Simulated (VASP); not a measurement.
# Cd2Ni (R3m) in VASP: relaxation of the atoms with RPBE

Aim: the relaxation of the atoms of Cd2Ni with RPBE.

Everything below comes from runs of VASP 6.6.1. Logs are shortened: lines on timing, memory, paths and dates and some standing lists are left out, and cuts for length are marked.

## Step 1: The crystal as given

It takes space group R3m (No. 160, trigonal). Conventional cell: a = 4.517 Å, b = 4.517 Å, c = 10.332 Å, α = 90.00°, β = 90.00°, γ = 120.00°. Around Cd (site symmetry 3m) lie 3 Cd at 2.61 Å and 4 Ni at 2.65 to 2.99 Å. Cd (site symmetry 3m) is surrounded by 3 Cd at 2.61 Å and 3 Ni at 2.68 Å. Ni (site symmetry 3m) has 7 Cd at 2.65 to 2.99 Å as nearest neighbours.

The cell was built by a generator and needn't be a form met in nature.

## Step 2: Relaxation of the atoms, RPBE, collinear spin, ferromagnetic start

The input, INCAR:

```
ALGO = Normal ; EDIFF = 1E-6
EDIFFG = -0.005 ; ENCUT = 520
GGA = RP ; IBRION = 2
ISIF = 2 ; ISMEAR = 1
ISPIN = 2 ; LASPH = True
LCHARG = False ; LMAXMIX = 4
LORBIT = 11 ; LREAL = False
LWAVE = False ; MAGMOM = 0 0 1
NELM = 120 ; NSW = 40
PREC = Accurate ; SIGMA = 0.1
```

The input, KPOINTS:

```
k-points
0
Gamma
  7 7 7
```

The input, POSCAR:

```
Cd2Ni
1.0
    2.2586202200      1.3040149900      3.4438874300
   -2.2586202200      1.3040149900      3.4438874300
    0.0000000000     -2.6080299800      3.4438874300
Cd Ni
2 1
Direct
    0.0595662400      0.0595662400      0.0595662400
    0.3764477100      0.3764477100      0.3764477100
    0.7703181200      0.7703181200      0.7703181200
```

Potentials or basis: VASP PAW PBE potentials, release 64 (Cd, Ni).

Command:

```console
$ cat potpaw_PBE.64/Cd/POTCAR potpaw_PBE.64/Ni/POTCAR > POTCAR
$ mpirun -np 1 vasp_std > vasp.out
```

OUTCAR:

```text
EDIFF = 1E-6
   EDIFFG = -0.005
   ENCUT = 520
   GGA = RP
   IBRION = 2
   ISIF = 2
   ISMEAR = 1
   ISPIN = 2
   LASPH = True
   LORBIT = 11
   LREAL = False
   NELM = 120
   NSW = 40
   PREC = Accurate

 ion  position               nearest neighbor table
   1  0.060  0.060  0.060-   2 2.61   2 2.61   2 2.61   3 2.65   3 2.65   3 2.65   3 2.99   2 3.27

   2  0.376  0.376  0.376-   1 2.61   1 2.61   1 2.61   3 2.68   3 2.68   3 2.68   1 3.27
   3  0.770  0.770  0.770-   1 2.65   1 2.65   1 2.65   2 2.68   2 2.68   2 2.68   1 2.99

  LATTYP: Found a trigonal (rhomboedric) cell.
 ALAT       =     4.3199746553
 COS(alpha) =     0.4532937718

  Lattice vectors:

 A1 = (   2.2586202200,   1.3040149900,   3.4438874300)
 A2 = (  -2.2586202200,   1.3040149900,   3.4438874300)
 A3 = (   0.0000000000,  -2.6080299800,   3.4438874300)

Analysis of symmetry for initial positions (statically):
=====================================================================
 Subroutine PRICEL returns:
 Original cell was already a primitive cell.

 Routine SETGRP: Setting up the symmetry group for a
 trigonal (rhombohedral) supercell.

 Subroutine GETGRP returns: Found  6 space group operations
 (whereof  6 operations were pure point group operations)
 out of a pool of 12 trial point group operations.

The static configuration has the point symmetry C_3v.

Analysis of symmetry for dynamics (positions and initial velocities):
=====================================================================
 Subroutine PRICEL returns:
 Original cell was already a primitive cell.

 Routine SETGRP: Setting up the symmetry group for a
 trigonal (rhombohedral) supercell.

 Subroutine GETGRP returns: Found  6 space group operations
 (whereof  6 operations were pure point group operations)
 out of a pool of 12 trial point group operations.

The dynamic configuration has the point symmetry C_3v.

Analysis of structural, dynamic, and magnetic symmetry:
=====================================================================
 Subroutine PRICEL returns:
 Original cell was already a primitive cell.

 Routine SETGRP: Setting up the symmetry group for a
 trigonal (rhombohedral) supercell.

 Subroutine GETGRP returns: Found  6 space group operations
 (whereof  6 operations were pure point group operations)
 out of a pool of 12 trial point group operations.

The overall configuration has the point symmetry C_3v.

 Subroutine INISYM returns: Found  6 space group operations
 (whereof  6 operations are pure point group operations),
 and found     1 'primitive' translations

[... 126 lines left out ...]
   LRPA    =     F    only Hartree local field effects (RPA)
 conjugate gradient relaxation of ions
 spin polarized calculation
 Methfessel and Paxton  Order N= 1 SIGMA  =   0.10
  energy-cutoff  :      520.00
  volume of cell :       60.86
 maximum number of plane-waves:      1656
   NGX = 17   NGY = 17   NGZ = 17

--------------------------------------- Ionic step        1  -------------------------------------------

 number of electron      33.9999992 magnetization      -0.0064471

 number of electron      33.9999992 magnetization       0.0011081

 Free energy of the ion-electron system (eV)
  ---------------------------------------------------
  ext. energy  EPLUGINS =         0.00000000
  ---------------------------------------------------
  free energy    TOTEN  =        -4.24579954 eV

  energy without entropy =       -4.24528950  energy(sigma->0) =       -4.24562953

------------------------ aborting loop because EDIFF is reached ----------------------------------------

  FORCE on cell =-STRESS in cart. coord.  units (eV):
  Direction    XX          YY          ZZ          XY          YZ          ZX
  --------------------------------------------------------------------------------------
  -------------------------------------------------------------------------------------
  Total        6.1861073      6.1861073     -0.9188253      0.0000000      0.0000000      0.0000000
  in kB      162.8553523    162.8553518    -24.1889782      0.0000000      0.0000000      0.0000000
  external PRESSURE =     100.5072419 kB  Pullay stress =       0.0000000 kB
[... 96 lines left out ...]
  FREE ENERGIE OF THE ION-ELECTRON SYSTEM (eV)
  ---------------------------------------------------
  free  energy   TOTEN  =        -4.2715322552 eV

  energy  without entropy=       -4.2704211111  energy(sigma->0) =       -4.27116187

[... ionic steps 4 to 13 ...]

--------------------------------------- Ionic step       14  -------------------------------------------

 number of electron      34.0000004 magnetization       0.0000092

 number of electron      34.0000004 magnetization      -0.0000080
[... 73 lines left out ...]
--------------------------------------- Ionic step       16  -------------------------------------------

 number of electron      34.0000005 magnetization       0.0000000

 Free energy of the ion-electron system (eV)
  ---------------------------------------------------
  ext. energy  EPLUGINS =         0.00000000
  ---------------------------------------------------
  free energy    TOTEN  =        -4.43261199 eV

  energy without entropy =       -4.43328300  energy(sigma->0) =       -4.43283566

 E-fermi :   3.0888     XC(G=0): -10.6088

 val. band max:        3.0843794308   @ k =   0.4286   0.4286   0.0000
 cond. band min:       3.1043626974   @ k =   0.4286   0.2857   0.2857
 fundamental gap:      0.0199832666
 Fermi energy:         3.0887571655

 spin component 1

 k-point     1 :       0.0000    0.0000    0.0000
  band No.  band energies     occupation
      1      -6.3936      1.00000
      2      -6.2519      1.00000
      3      -6.2519      1.00000
      4      -6.2170      1.00000
      5      -6.2170      1.00000
      6      -5.4568      1.00000
[... 589 lines left out ...]
     21       9.1542      0.00000
     22       9.8408      0.00000

 [... further k-points ...]

 spin component 2

 k-point     1 :       0.0000    0.0000    0.0000
  band No.  band energies     occupation
      1      -6.3936      1.00000
      2      -6.2519      1.00000
      3      -6.2519      1.00000
      4      -6.2170      1.00000
      5      -6.2170      1.00000
      6      -5.4568      1.00000
[... 621 lines left out ...]
  FREE ENERGIE OF THE ION-ELECTRON SYSTEM (eV)
  ---------------------------------------------------
  free  energy   TOTEN  =        -4.4326119906 eV

  energy  without entropy=       -4.4332830010  energy(sigma->0) =       -4.43283566

 reached required accuracy - stopping structural energy minimisation

 total charge

# of ion       s       p       d       tot
------------------------------------------
    1        0.575   0.401   9.471  10.446
    2        0.540   0.322   9.496  10.358
    3        0.389   0.206   8.435   9.030
--------------------------------------------------
tot          1.504   0.929  27.402  29.835

 magnetization (x)

# of ion       s       p       d       tot
------------------------------------------
    1       -0.000  -0.000  -0.000  -0.000
    2        0.000  -0.000   0.000  -0.000
    3       -0.000  -0.000   0.000   0.000
--------------------------------------------------
tot         -0.000  -0.000   0.000   0.000
```

CONTCAR:

```text
Cd2Ni
   1.00000000000000
     2.2586202200000001    1.3040149900000000    3.4438874300000002
    -2.2586202200000001    1.3040149900000000    3.4438874300000002
     0.0000000000000000   -2.6080299800000000    3.4438874300000002
  Cd              Ni
     2     1
Direct
     0.0672975441423353    0.0672975441423353    0.0672975441423353
     0.3358219944844405    0.3358219944844405    0.3358219944844405
     0.8032125313732261    0.8032125313732261    0.8032125313732261

  0.00000000E+00  0.00000000E+00  0.00000000E+00
  0.00000000E+00  0.00000000E+00  0.00000000E+00
  0.00000000E+00  0.00000000E+00  0.00000000E+00
```

It took 9.7 min on 1 thread of Intel Xeon Platinum 8259CL at 2.50GHz (Skylake/Cascade Lake), shared host; peak memory 0.26 GiB.

Results:

```yaml
Free_energy: -4.4326 eV
Energy_gained_by_relaxing: 62.3 meV/atom
Ionic_steps: 16
Pressure_after_relaxing: 5.3 GPa
Largest_force_after_relaxing: 0.003 eV/Å
Band_gap_on_the_k_mesh: none (metal or under the smearing width)
Net_moment: 0.00 μB per cell
Valence_electrons_inside_the_program's_atomic_spheres: Cd 10.45, 10.36; Ni 9.03
```

Forces on the atoms (eV/Å):
```
Cd   0.000  0.000  0.003
Cd   0.000  0.000  0.000
Ni   0.000  0.000 -0.003
```

Stress tensor (GPa, compression positive):
```
6.50 0.00 0.00
0.00 6.50 0.00
0.00 0.00 2.78
```

Step by step:
| step | energy change (eV) | largest force (eV/Å) | pressure (GPa) |
| --- | --- | --- | --- |
| 1 | 0.0000 | 0.2982 | 10.05 |
| 2 | -0.0066 | 0.2926 | 9.81 |
| 3 | -0.0257 | 0.2678 | 9.37 |
| 4 | -0.0549 | 0.2525 | 8.47 |
| 5 | -0.0230 | 0.9060 | 7.52 |
| 6 | -0.0600 | 0.2710 | 8.16 |
| 7 | -0.0731 | 0.3249 | 7.70 |
| 8 | -0.1217 | 0.4126 | 6.64 |
| 9 | -0.1828 | 0.1269 | 5.21 |
| 10 | -0.1828 | 0.2093 | 5.33 |
| 11 | -0.1839 | 0.1444 | 5.22 |
| 12 | -0.1861 | 0.0863 | 5.28 |
| 13 | -0.1865 | 0.0405 | 5.25 |
| 14 | -0.1868 | 0.0115 | 5.30 |
| 15 | -0.1868 | 0.0052 | 5.32 |
| 16 | -0.1868 | 0.0034 | 5.26 |

Final structure:
```xyz
3
Lattice="2.2586 1.3040 3.4439 -2.2586 1.3040 3.4439 0.0000 -2.6080 3.4439" Properties=species:S:1:pos:R:3 pbc="T T T"
Cd    0.0000    0.0000    0.6953
Cd    0.0000    0.0000    3.4696
Ni    0.0000    0.0000    8.2985
```

Caveat: the PAW data sets were made with another functional, which shifts forces and pressure a little.

## Step 3: For comparison

An earlier run on the cell as given: functional PBE; potentials or basis VASP PAW PBE potentials, release 64 (Cd, Ni); cutoff 520 eV; k mesh 7 × 7 × 7; occupations fermi-dirac, width 0.05 eV; collinear spin, ferromagnetic start; starting moments [0.0, 0.0, 1.0] μB.

- Pressure: 7.1 GPa
- Largest force: 0.264 eV/Å
- Band gap on the k mesh: none (metal or under the smearing width)
- Net moment: 0.00 μB per cell
- Valence electrons inside the program's atomic spheres: Cd 10.46, 10.43; Ni 9.12
